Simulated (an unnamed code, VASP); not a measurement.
# KMgBr3 (perovskite type (invented)): VASP beside the unnamed code, part 3 of 3

One calculation is typed for both programs; each brings its own data sets. How far apart do they land? The cell is generated by rule, not measured, and may not be a known phase. The cell is taken from a series of runs on this material, whose earlier steps may have relaxed, scaled, displaced or heated it; both programs get it as it stands.

VASP 6.6.1 and the unnamed code.

So far: Set-up; the unnamed code: zone-centre phonons, PBE; VASP: zone-centre phonons, PBE.

## Step 3: VASP: zone-centre phonons, PBE (continued)

Level of this step: PBE; plane waves and PAW (K_sv, Mg, Br); invented cell (VASP).

Numbers of over 12 decimals in the logs are rounded to 6 here.

Parts of OUTCAR (step 3):

```text
ion  position               nearest neighbor table
   1  0.000  0.000  0.000-
   2  0.500  0.500  0.500-   3 2.68   4 2.68   5 2.68   3 2.68   4 2.68   5 2.68
   3  0.500  0.500  0.000-   2 2.68   2 2.68
   4  0.500  0.000  0.500-   2 2.68   2 2.68
   5  0.000  0.500  0.500-   2 2.68   2 2.68

  LATTYP: Found a simple cubic cell.
 ALAT       =     5.3605768829

 Subroutine GETGRP returns: Found 48 space group operations
 (whereof 48 operations were pure point group operations)

The static configuration has the point symmetry O_h .

 Found     10 irreducible k-points:

   k-points           NKPTS =     10   k-points in BZ     NKDIM =     10   number of bands    NBANDS=     22

   dimension x,y,z NGX =    48 NGY =   48 NGZ =   48
   dimension x,y,z NGXF=    96 NGYF=   96 NGZF=   96

   ENCUT  =  600.0 eV  44.10 Ry    6.64 a.u.  10.71 10.71 10.71*2*pi/ulx,y,z

   NELECT =      32.0000    total number of electrons

 k-points in reciprocal lattice and weights: Automatic mesh
   0.00000000  0.00000000  0.00000000       0.016
   0.25000000  0.00000000  0.00000000       0.094
   0.50000000  0.00000000  0.00000000       0.047
   0.25000000  0.25000000  0.00000000       0.188
   0.50000000  0.25000000  0.00000000       0.188
   0.50000000  0.50000000  0.00000000       0.047
   0.25000000  0.25000000  0.25000000       0.125
   0.50000000  0.25000000  0.25000000       0.188
   0.50000000  0.50000000  0.25000000       0.094
   0.50000000  0.50000000  0.50000000       0.016

 average (electrostatic) potential at core
       1 -36.3910       2 -41.2194       3 -64.1868       4 -64.1868       5 -64.1868

  Total       -0.0454512     -0.0454512     -0.0454512     -0.0000000     -0.0000000      0.0000000
  in kB       -0.4727390     -0.4727390     -0.4727390     -0.0000000     -0.0000000      0.0000000
  external PRESSURE =      -0.4727390 kB  Pullay stress =       0.0000000 kB

  energy-cutoff  :      600.00
  volume of cell :      154.04
      direct lattice vectors                 reciprocal lattice vectors
     5.360576883  0.000000000  0.000000000     0.186547087  0.000000000  0.000000000
     0.000000000  5.360576883  0.000000000     0.000000000  0.186547087  0.000000000
     0.000000000  0.000000000  5.360576883     0.000000000  0.000000000  0.186547087

 POSITION                                       TOTAL-FORCE (eV/Angst)
 -----------------------------------------------------------------------------------
      0.00000      0.00000      0.00000         0.000000      0.000000      0.000000
      2.68029      2.68029      2.68029         0.000000      0.000000      0.000000
      2.68029      2.68029      0.00000         0.000000      0.000000      0.000000
      2.68029      0.00000      2.68029         0.000000      0.000000      0.000000
      0.00000      2.68029      2.68029         0.000000      0.000000      0.000000
 -----------------------------------------------------------------------------------
    total drift:                                0.000000      0.000000     -0.000000

 MACROSCOPIC STATIC DIELECTRIC TENSOR (including local field effects in DFT)
[...]
2     0.00000    -2.11258     0.00000
    3     0.00000     0.00000    -0.82760
 ion    5
    1    -2.11258     0.00000    -0.00000
    2    -0.00000    -0.82760     0.00000
    3     0.00000    -0.00000    -0.82760

 Eigenvectors and eigenvalues of the dynamical matrix
 ----------------------------------------------------

   1 f  =    5.519658 THz    34.681034 2PiTHz  184.115972 cm-1    22.827461 meV
             X         Y         Z           dx          dy          dz
      0.000000  0.000000  0.000000     0.011644   -0.007707    0.000000
      2.680288  2.680288  2.680288    -0.631104    0.417709    0.000000
      2.680288  2.680288  0.000000    -0.094123    0.062297    0.000000
      2.680288  0.000000  2.680288    -0.094123   -0.349747   -0.000000
      0.000000  2.680288  2.680288     0.528422    0.062297    0.000000

   2 f  =    5.519658 THz    34.681034 2PiTHz  184.115972 cm-1    22.827461 meV
             X         Y         Z           dx          dy          dz
      0.000000  0.000000  0.000000     0.007707    0.011644   -0.000000
      2.680288  2.680288  2.680288    -0.417709   -0.631104    0.000000
      2.680288  2.680288  0.000000    -0.062297   -0.094123   -0.000000
      2.680288  0.000000  2.680288    -0.062297    0.528422    0.000000
      0.000000  2.680288  2.680288     0.349747   -0.094123    0.000000

   3 f  =    5.519658 THz    34.681034 2PiTHz  184.115972 cm-1    22.827461 meV
             X         Y         Z           dx          dy          dz
      0.000000  0.000000  0.000000     0.000000    0.000000    0.013963
      2.680288  2.680288  2.680288    -0.000000   -0.000000   -0.756817
      2.680288  2.680288  0.000000    -0.000000   -0.000000    0.633682
      2.680288  0.000000  2.680288    -0.000000    0.000000   -0.112872
      0.000000  2.680288  2.680288     0.000000   -0.000000   -0.112872

   4 f  =    2.530826 THz    15.901651 2PiTHz   84.419283 cm-1    10.466652 meV
             X         Y         Z           dx          dy          dz
      0.000000  0.000000  0.000000    -0.128363    0.008880    0.021527
      2.680288  2.680288  2.680288     0.579275   -0.040073   -0.097147
      2.680288  2.680288  0.000000    -0.392619    0.027161   -0.093042
      2.680288  0.000000  2.680288    -0.392619   -0.038380    0.065844
      0.000000  2.680288  2.680288     0.554799    0.027161    0.065844

   5 f  =    2.530826 THz    15.901651 2PiTHz   84.419283 cm-1    10.466652 meV
             X         Y         Z           dx          dy          dz
      0.000000  0.000000  0.000000    -0.018368    0.035524   -0.124177
      2.680288  2.680288  2.680288     0.082889   -0.160311    0.560386
      2.680288  2.680288  0.000000    -0.056180    0.108655    0.536708
      2.680288  0.000000  2.680288    -0.056180   -0.153537   -0.379817
      0.000000  2.680288  2.680288     0.079387    0.108655   -0.379817

   6 f  =    2.530826 THz    15.901651 2PiTHz   84.419283 cm-1    10.466652 meV
             X         Y         Z           dx          dy          dz
      0.000000  0.000000  0.000000    -0.014314   -0.125214   -0.033703
      2.680288  2.680288  2.680288     0.064597    0.565064    0.152094
      2.680288  2.680288  0.000000    -0.043782   -0.382988    0.145668
      2.680288  0.000000  2.680288    -0.043782    0.541188   -0.103086
      0.000000  2.680288  2.680288     0.061867   -0.382988   -0.103086

   7 f  =    1.345030 THz     8.451072 2PiTHz   44.865366 cm-1     5.562594 meV
             X         Y         Z           dx          dy          dz
      0.000000  0.000000  0.000000     0.000000   -0.000000    0.000000
      2.680288  2.680288  2.680288    -0.000000    0.000000   -0.000000
      2.680288  2.680288  0.000000    -0.154688   -0.689905    0.000000
      2.680288  0.000000  2.680288     0.154688    0.000000    0.010170
      0.000000  2.680288  2.680288    -0.000000    0.689905   -0.010170

   8 f  =    1.345030 THz     8.451072 2PiTHz   44.865366 cm-1     5.562594 meV
             X         Y         Z           dx          dy          dz
      0.000000  0.000000  0.000000    -0.000000   -0.000000   -0.000000
      2.680288  2.680288  2.680288     0.000000   -0.000000   -0.000000
      2.680288  2.680288  0.000000     0.689979   -0.154656    0.000000
      2.680288  0.000000  2.680288    -0.689979   -0.000000    0.003247
      0.000000  2.680288  2.680288     0.000000    0.154656   -0.003247

   9 f  =    1.345030 THz     8.451072 2PiTHz   44.865366 cm-1     5.562594 meV
             X         Y         Z           dx          dy          dz
      0.000000  0.000000  0.000000    -0.000000   -0.000000   -0.000000
      2.680288  2.680288  2.680288     0.000000    0.000000    0.000000
      2.680288  2.680288  0.000000    -0.000944    0.010634    0.000000
      2.680288  0.000000  2.680288     0.000944    0.000000    0.707026
      0.000000  2.680288  2.680288    -0.000000   -0.010634   -0.707026

  10 f  =    0.897392 THz     5.638483 2PiTHz   29.933788 cm-1     3.711315 meV
             X         Y         Z           dx          dy          dz
      0.000000  0.000000  0.000000     0.696599    0.600476    0.009001
      2.680288  2.680288  2.680288    -0.014367   -0.012384   -0.000186
      2.680288  2.680288  0.000000    -0.197032   -0.169844   -0.001327
      2.680288  0.000000  2.680288    -0.197032   -0.088528   -0.002546
      0.000000  2.680288  2.680288    -0.102700   -0.169844   -0.002546

  11 f  =    0.897392 THz     5.638483 2PiTHz   29.933788 cm-1     3.711315 meV
             X         Y         Z           dx          dy          dz
      0.000000  0.000000  0.000000     0.600492   -0.696278   -0.022586
      2.680288  2.680288  2.680288    -0.012385    0.014360    0.000466
      2.680288  2.680288  0.000000    -0.169848    0.196941    0.003330
      2.680288  0.000000  2.680288    -0.169848    0.102652    0.006388
      0.000000  2.680288  2.680288    -0.088530    0.196941    0.006388

  12 f  =    0.897392 THz     5.638483 2PiTHz   29.933788 cm-1     3.711315 meV
             X         Y         Z           dx          dy          dz
      0.000000  0.000000  0.000000     0.007932   -0.022984    0.919409
      2.680288  2.680288  2.680288    -0.000164    0.000474   -0.018962
      2.680288  2.680288  0.000000    -0.002243    0.006501   -0.135548
      2.680288  0.000000  2.680288    -0.002243    0.003388   -0.260054
      0.000000  2.680288  2.680288    -0.001169    0.006501   -0.260054

  13 f/i=    0.010672 THz     0.067057 2PiTHz    0.355994 cm-1     0.044138 meV
             X         Y         Z           dx          dy          dz
      0.000000  0.000000  0.000000    -0.001134    0.058004    0.365399
      2.680288  2.680288  2.680288    -0.000869    0.044417    0.279806
      2.680288  2.680288  0.000000    -0.001564    0.079997    0.505652
      2.680288  0.000000  2.680288    -0.001564    0.080268    0.503944
      0.000000  2.680288  2.680288    -0.001570    0.079997    0.503944

  14 f/i=    0.010672 THz     0.067057 2PiTHz    0.355994 cm-1     0.044138 meV
             X         Y         Z           dx          dy          dz
      0.000000  0.000000  0.000000    -0.338731   -0.147125    0.022304
      2.680288  2.680288  2.680288    -0.259385   -0.112662    0.017079
      2.680288  2.680288  0.000000    -0.467165   -0.202909    0.030864
      2.680288  0.000000  2.680288    -0.467165   -0.203597    0.030760
      0.000000  2.680288  2.680288    -0.468749   -0.202909    0.030760

  15 f/i=    0.010672 THz     0.067057 2PiTHz    0.355994 cm-1     0.044138 meV
             X         Y         Z           dx          dy          dz
      0.000000  0.000000  0.000000    -0.148802    0.334472   -0.053557
      2.680288  2.680288  2.680288    -0.113946    0.256124   -0.041011
      2.680288  2.680288  0.000000    -0.205222    0.461291   -0.074114
      2.680288  0.000000  2.680288    -0.205222    0.462855   -0.073863
      0.000000  2.680288  2.680288    -0.205917    0.461291   -0.073863

 MACROSCOPIC STATIC DIELECTRIC TENSOR IONIC CONTRIBUTION
 ------------------------------------------------------
          28.890039     0.000000    -0.000000
           0.000000    28.890039     0.000000
          -0.000000     0.000000    28.890039
 ------------------------------------------------------

 ELASTIC MODULI CONTR FROM IONIC RELAXATION (kBar)
 Direction    XX          YY          ZZ          XY          YZ          ZX
 --------------------------------------------------------------------------------
 XX           0.0000      0.0000      0.0000      0.0000      0.0000      0.0000
 YY           0.0000      0.0000      0.0000      0.0000      0.0000      0.0000
 ZZ           0.0000      0.0000      0.0000      0.0000      0.0000      0.0000
 XY           0.0000      0.0000      0.0000      0.0000      0.0000      0.0000
 YZ           0.0000      0.0000      0.0000      0.0000      0.0000      0.0000
 ZX           0.0000      0.0000      0.0000      0.0000      0.0000      0.0000
 --------------------------------------------------------------------------------

 PIEZOELECTRIC TENSOR IONIC CONTR  for field in x, y, z        (C/m^2)
          XX          YY          ZZ          XY          YZ          ZX
  --------------------------------------------------------------------------------
  x     0.00000     0.00000     0.00000     0.00000     0.00000     0.00000
  y     0.00000     0.00000     0.00000     0.00000     0.00000     0.00000
  z     0.00000     0.00000     0.00000     0.00000     0.00000     0.00000
```

## Step 4: Comparison

Known differences besides the potentials themselves: fixed occupations in the unnamed code, narrow Gaussian smearing in VASP; VASP's response is taken on the typed mesh, the unnamed code refines its own for the field response alone; the data sets hold 40 valence electrons in the unnamed code (on its default PAW (the set named soft_2) files) and 32 in VASP; the cutoff is 420 eV in the unnamed code and 600 eV in VASP. Total energies have different zeros and are not compared.

Compared:

```csv
quantity,unnamed code,VASP,difference
ε∞ xx,3.17,3.17,+0.01 %
ε∞ yy,3.17,3.17,+0.01 %
ε∞ zz,3.17,3.17,+0.01 %
Born charge of K1 (mean of the diagonal) (e),1.31,1.31,0.00
Born charge of Mg2 (mean of the diagonal) (e),2.47,2.46,+0.01
Born charge of Br3 (mean of the diagonal) (e),-1.26,-1.26,0.00
optical mode 1 to 3 (cm⁻¹),28.9,29.9,-1.0
optical mode 4 to 6 (cm⁻¹),44.0,44.9,-0.9
optical mode 7 to 9 (cm⁻¹),84.0,84.4,-0.47 %
optical mode 10 to 12 (cm⁻¹),184.5,184.1,+0.20 %
```

Modes are paired by rising frequency, not by their patterns, so a pair may set unlike modes beside each other; they are those without the splitting of longitudinal modes.

## Step 5: Outcome

| Property | Result |
| --- | --- |
| r.m.s. difference of the optical zone-centre modes, each program's sorted by frequency (zone-centre phonons, PBE) | 0.73 cm⁻¹ |

In words: The r.m.s. difference of the optical zone-centre modes, each program's sorted by frequency is 0.73 cm⁻¹ (zone-centre phonons, PBE). The data sets hold unlike numbers of valence electrons (40 in the unnamed code and 32 in VASP), so part of the differences may come from the potentials. How closely two codes agree says nothing of how well the functional describes the real material.

Run times and hardware (PBE, KMgBr3, 5 atoms, k-mesh 4×4×4), on shared hosts:

| program | run | cutoff | hardware | wall time |
| --- | --- | --- | --- | --- |
| VASP | DFPT phonons and dielectric response | 600 eV | 2 MPI ranks of Intel Xeon 6975P-C (Granite Rapids) | not given |
| unnamed code | DFPT phonons | 420 eV | 4 threads of AMD EPYC 9R45 (Zen 5) | 10 s |

[Lines on the potential files, build, host, timing and source positions are cut from VASP's logs without a mark.]

[Logs are printed without paths, hosts, clocks, repeated set-up lines and the standing remarks that a program may print on its own settings, such as how far it seeks lower states.]

[Hosts, paths, dates, database ids (printed as entryN), source tags and the programs' standing remarks are cut or masked in the printed files.]

[VASP runs that did not converge can be left out without a line of their own.]
